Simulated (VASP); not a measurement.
Method: rev-vdW-DF2, VASP's PBE PAW potentials (set 64) (plane waves; VASP 6.6.1).

VASP input:

### INCAR
```
SYSTEM = TaC
PREC = Accurate
ENCUT = 520
EDIFF = 1E-7
NELM = 100
ALGO = Normal
LREAL = .FALSE.
LASPH = .TRUE.
ISMEAR = -5
GGA = MK
PARAM1 = 0.1234568
PARAM2 = 0.7114
ZAB_VDW = -1.8867
LUSE_VDW = .TRUE.
AGGAC = 0.0
LMAXMIX = 6
LWAVE = .FALSE.
LCHARG = .TRUE.
LORBIT = 11
NEDOS = 601
ISIF = 2
```

**KPOINTS**
```
Regular mesh
0
G
 16 16 16
0 0 0
```

File POSCAR:
```
TaC
1
    0.0000000000     2.2328670920     2.2328670920
    2.2328670920     0.0000000000     2.2328670920
    2.2328670920     2.2328670920    -0.0000000000
Ta C
1 1
Direct
  0.0000000000   0.0000000000   0.0000000000
  0.5000000000   0.5000000000   0.5000000000
```

POTCAR, in this order: Ta_pv C (PBE.64 set). Program: vasp_std.

The run wrote:

File OUTCAR:
```
 ion  position               nearest neighbor table
   1  0.000  0.000  0.000-   2 2.23   2 2.23   2 2.23   2 2.23   2 2.23   2 2.23
   2  0.500  0.500  0.500-   1 2.23   1 2.23   1 2.23   1 2.23   1 2.23   1 2.23
  LATTYP: Found a face centered cubic cell.
 ALAT       =     4.4657341840
 Subroutine PRICEL returns:
 Original cell was already a primitive cell.
 Subroutine GETGRP returns: Found 48 space group operations
The static configuration has the point symmetry O_h .
The dynamic configuration has the point symmetry O_h .
 Subroutine INISYM returns: Found 48 space group operations
 Subroutine IBZKPT returns following result:
 Found    145 irreducible k-points:

 Following reciprocal coordinates:
            Coordinates               Weight
  0.000000  0.000000  0.000000      1.000000
  0.062500  0.000000  0.000000      8.000000
  0.125000  0.000000  0.000000      8.000000
  0.187500  0.000000  0.000000      8.000000
  0.250000  0.000000  0.000000      8.000000
  0.312500  0.000000  0.000000      8.000000
  0.375000  0.000000  0.000000      8.000000
  0.437500  0.000000  0.000000      8.000000
  0.500000  0.000000  0.000000      4.000000
...
```

File OSZICAR:
```
       N       E                     dE             d eps       ncg     rms          rms(c)
DAV:   1     0.810828601172E+02    0.81083E+02   -0.83674E+03  3190   0.133E+03
DAV:   2    -0.192389870383E+02   -0.10032E+03   -0.96662E+02  3621   0.321E+02
DAV:   3    -0.226396223193E+02   -0.34006E+01   -0.33356E+01  4121   0.522E+01
DAV:   4    -0.226900104128E+02   -0.50388E-01   -0.49590E-01  3795   0.579E+00
DAV:   5    -0.226908295867E+02   -0.81917E-03   -0.81600E-03  4127   0.599E-01    0.247E+01
DAV:   6    -0.192574881804E+02    0.34333E+01   -0.16825E+01  3487   0.321E+01    0.938E+00
DAV:   7    -0.191982770396E+02    0.59211E-01   -0.35178E-01  3538   0.529E+00    0.579E+00
DAV:   8    -0.191748436597E+02    0.23433E-01   -0.69604E-02  3463   0.252E+00    0.428E-01
DAV:   9    -0.191734368462E+02    0.14068E-02   -0.12101E-02  3634   0.704E-01    0.205E-01
DAV:  10    -0.191732067763E+02    0.23007E-03   -0.19234E-03  3557   0.395E-01    0.299E-02
DAV:  11    -0.191731888790E+02    0.17897E-04   -0.63422E-05  3769   0.862E-02    0.184E-02
DAV:  12    -0.191731841432E+02    0.47359E-05   -0.12015E-05  3735   0.358E-02    0.831E-03
DAV:  13    -0.191731841750E+02   -0.31829E-07   -0.41523E-07  3505   0.811E-03
   1 F= -.19173184E+02 E0= -.19173184E+02  d E =0.000000E+00
```

OUTCAR:
```
------------------------ aborting loop because EDIFF is reached ----------------------------------------
  FORCE on cell =-STRESS in cart. coord.  units (eV):
  Direction    XX          YY          ZZ          XY          YZ          ZX
  --------------------------------------------------------------------------------------
  Total        0.0052092      0.0052092      0.0052092      0.0000000      0.0000000      0.0000000
  in kB        0.3748517      0.3748517      0.3748517      0.0000000      0.0000000      0.0000000
  external PRESSURE =       0.3748517 kB  Pullay stress =       0.0000000 kB
  volume of cell :       22.26
      direct lattice vectors                 reciprocal lattice vectors
     0.000000000  2.232867092  2.232867092    -0.223927345  0.223927345  0.223927345
     2.232867092  0.000000000  2.232867092     0.223927345 -0.223927345  0.223927345
     2.232867092  2.232867092  0.000000000     0.223927345  0.223927345 -0.223927345
  FREE ENERGIE OF THE ION-ELECTRON SYSTEM (eV)
  ---------------------------------------------------
  free  energy   TOTEN  =       -19.1731841750 eV

  energy  without entropy=      -19.1731841750  energy(sigma->0) =      -19.17318418

 total charge

# of ion       s       p       d       tot
------------------------------------------
    1        0.297   6.268   2.390   8.955
    2        0.864   1.586   0.000   2.450
--------------------------------------------------
tot          1.161   7.855   2.390  11.405
```
(Selected blocks of OUTCAR.)

For a metal the tetrahedron method with Blöchl corrections gives inexact stress and forces.

The compound is TaC in the rock salt structure. It was relaxed first. The electron count is odd and the run is not spin-polarised, which forces a metal.
